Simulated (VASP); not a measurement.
OSZICAR of a VASP run on TiS2 (1T layered):

**OSZICAR**
```
       N       E                     dE             d eps       ncg     rms          rms(c)
DAV:   1     0.212057559535E+03    0.21206E+03   -0.11930E+04  3200   0.151E+03
DAV:   2     0.325122416754E+01   -0.20881E+03   -0.20738E+03  3472   0.384E+02
DAV:   3    -0.181006791363E+02   -0.21352E+02   -0.21219E+02  5072   0.109E+02
DAV:   4    -0.186746329809E+02   -0.57395E+00   -0.57372E+00  4056   0.185E+01
DAV:   5    -0.186999228351E+02   -0.25290E-01   -0.25289E-01  5184   0.339E+00    0.148E+01
DAV:   6    -0.162190139753E+02    0.24809E+01   -0.43347E+01  4456   0.526E+01    0.117E+01
DAV:   7    -0.153080501633E+02    0.91096E+00   -0.23813E+01  4592   0.345E+01    0.595E+00
DAV:   8    -0.150681985576E+02    0.23985E+00   -0.42781E+00  4120   0.163E+01    0.294E+00
DAV:   9    -0.150069707136E+02    0.61228E-01   -0.41314E-01  4104   0.525E+00    0.737E-01
DAV:  10    -0.150040949762E+02    0.28757E-02   -0.38391E-02  4160   0.164E+00    0.392E-01
DAV:  11    -0.150073479770E+02   -0.32530E-02   -0.23989E-02  4656   0.110E+00    0.354E-01
DAV:  12    -0.150044533563E+02    0.28946E-02   -0.12941E-02  4704   0.790E-01    0.528E-02
DAV:  13    -0.150045394255E+02   -0.86069E-04   -0.15653E-04  3480   0.113E-01    0.349E-02
DAV:  14    -0.150044381181E+02    0.10131E-03   -0.11604E-04  5096   0.782E-02    0.790E-03
DAV:  15    -0.150044398053E+02   -0.16873E-05   -0.20666E-06  3296   0.146E-02    0.548E-03
DAV:  16    -0.150044315543E+02    0.82510E-05   -0.14280E-06  4304   0.835E-03    0.237E-03
DAV:  17    -0.150044315091E+02    0.45279E-07   -0.46028E-08  2096   0.165E-03
   1 F= -.15004432E+02 E0= -.15004432E+02  d E =0.000000E+00
```

Which electronic solver shows in the log?

It is blocked Davidson (ALGO = Normal, or the opening steps of other solvers). The INCAR had ALGO = Normal.

Can the final energy be trusted as converged?

The calculation finished and met its thresholds. It stopped with EDIFF = 1E-7, NELM = 100 (rev-vdW-DF2, plane waves, VASP's PBE PAW potentials (set 64)).

The compound is TiS2 in the 1T layered structure. It was relaxed first.
